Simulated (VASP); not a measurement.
These are PBE GGA, VASP's PBE PAW potentials (set 64) (plane waves; VASP) values and carry that method's errors.

Input for VASP

### INCAR
```
# general
SYSTEM =CdI2
PREC   =Accurate
ENCUT  =400   # plane-wave cut-off (eV)
LREAL  =F   # projection in real space or not
LASPH  =T

# electronic loop
EDIFF  =1E-6   # SCF stop (eV)
NELM   =100
ALGO   =Normal   # blocked Davidson
LMAXMIX=4   # l cut-off of mixed one-centre charges

# smearing
ISMEAR =0   # Gaussian
SIGMA  =0.05

# functional
GGA    =PE

# ions
IBRION =2   # conjugate gradients
NSW    =60
ISIF   =3   # ions, shape and volume
EDIFFG =-0.02   # ionic stop

# output
LWAVE  =F
LCHARG =F
```

KPOINTS:
```
Automatic mesh
0
Gamma
5 5 3
0 0 0
```

POSCAR:
```
CdI2
1
    2.1635561063    -3.7473894065    -0.0000000000
    2.1635561063     3.7473894065     0.0000000000
    0.0000000000     0.0000000000     7.3978172543
Cd I
1 2
Direct
  1.0000000000   0.0000000000   0.0000000000
  0.3333330000   0.6666670000   0.2317251690
  0.6666670000   0.3333330000   0.7682748310
```

POTCAR, in this order: Cd I (PBE.64 set). Program: vasp_std.

What VASP printed:

### OSZICAR
```
       N       E                     dE             d eps       ncg     rms          rms(c)
DAV:   1     0.142309440496E+03    0.14231E+03   -0.98500E+03   408   0.104E+03
DAV:   2     0.216304956373E+01   -0.14015E+03   -0.13741E+03   510   0.251E+02
DAV:   3    -0.576973451398E+01   -0.79328E+01   -0.79207E+01   465   0.633E+01
DAV:   4    -0.589966558306E+01   -0.12993E+00   -0.12992E+00   653   0.732E+00
DAV:   5    -0.590007433931E+01   -0.40876E-03   -0.40875E-03   500   0.417E-01    0.601E+00
DAV:   6    -0.556864644083E+01    0.33143E+00   -0.71661E-01   429   0.864E+00    0.509E+00
DAV:   7    -0.553987005525E+01    0.28776E-01   -0.23089E-01   484   0.312E+00    0.214E+00
DAV:   8    -0.553964195378E+01    0.22810E-03   -0.27979E-02   440   0.198E+00    0.407E-01
DAV:   9    -0.553955494159E+01    0.87012E-04   -0.29245E-03   507   0.609E-01    0.121E-01
DAV:  10    -0.553958101563E+01   -0.26074E-04   -0.34522E-04   450   0.195E-01    0.363E-02
DAV:  11    -0.553959689027E+01   -0.15875E-04   -0.35972E-05   513   0.528E-02    0.160E-02
DAV:  12    -0.553959746260E+01   -0.57233E-06   -0.21450E-06   472   0.136E-02
   1 F= -.55395975E+01 E0= -.55395975E+01  d E =-.553960E+01
       N       E                     dE             d eps       ncg     rms          rms(c)
DAV:   1    -0.554138478862E+01   -0.17879E-02   -0.39898E-02   447   0.193E+00    0.289E-01
DAV:   2    -0.553999804361E+01    0.13867E-02   -0.35617E-03   444   0.719E-01    0.104E-01
DAV:   3    -0.553978883929E+01    0.20920E-03   -0.44817E-04   440   0.172E-01    0.857E-02
DAV:   4    -0.553973883152E+01    0.50008E-04   -0.74160E-05   442   0.464E-02    0.238E-02
DAV:   5    -0.553973402371E+01    0.48078E-05   -0.19479E-05   467   0.433E-02    0.120E-02
DAV:   6    -0.553973396943E+01    0.54287E-07   -0.20675E-06   294   0.164E-02
   2 F= -.55397340E+01 E0= -.55397340E+01  d E =-.136507E-03
```

### OUTCAR
```
------------------------ aborting loop because EDIFF is reached ----------------------------------------
  FORCE on cell =-STRESS in cart. coord.  units (eV):
  Direction    XX          YY          ZZ          XY          YZ          ZX
  --------------------------------------------------------------------------------------
  Total       -0.0171169     -0.0171169      0.0086290     -0.0000000     -0.0000000      0.0000000
  in kB       -0.2279607     -0.2279607      0.1149206     -0.0000000     -0.0000000      0.0000000
  external PRESSURE =      -0.1136669 kB  Pullay stress =       0.0000000 kB
  volume of cell :      120.30
      direct lattice vectors                 reciprocal lattice vectors
     2.165146187 -3.750143508  0.000000000     0.230931289 -0.133328231  0.000000000
     2.165146187  3.750143508 -0.000000000     0.230931289  0.133328231 -0.000000000
     0.000000000  0.000000000  7.408158007     0.000000000  0.000000000  0.134986322
  FREE ENERGIE OF THE ION-ELECTRON SYSTEM (eV)
  ---------------------------------------------------
  free  energy   TOTEN  =        -5.5397339694 eV

  energy  without entropy=       -5.5397339694  energy(sigma->0) =       -5.53973397

 reached required accuracy - stopping structural energy minimisation
```
(Selected blocks of OUTCAR.)

File CONTCAR:
```
CdI2
   1.00000000000000
     2.1651461869034954   -3.7501435075666518    0.0000000000000000
     2.1651461869034954    3.7501435075666518   -0.0000000000000000
     0.0000000000000000    0.0000000000000000    7.4081580071943369
  Cd              I
     1     2
Direct
     1.0000000000000000    0.0000000000000000    0.0000000000000000
     0.3333330000000032    0.6666669999999968    0.2318990080719724
     0.6666669999999968    0.3333330000000032    0.7681009919280276
```

Without a dispersion term in the relaxation, distances and binding between the weakly bound layers, chains or molecules are unreliable, and so is what depends on them.

The compound is CdI2 in the 1T layered structure. This run relaxes it. Symmetry was kept, so distortions that lower it aren't found. The start is the result of an earlier pass.
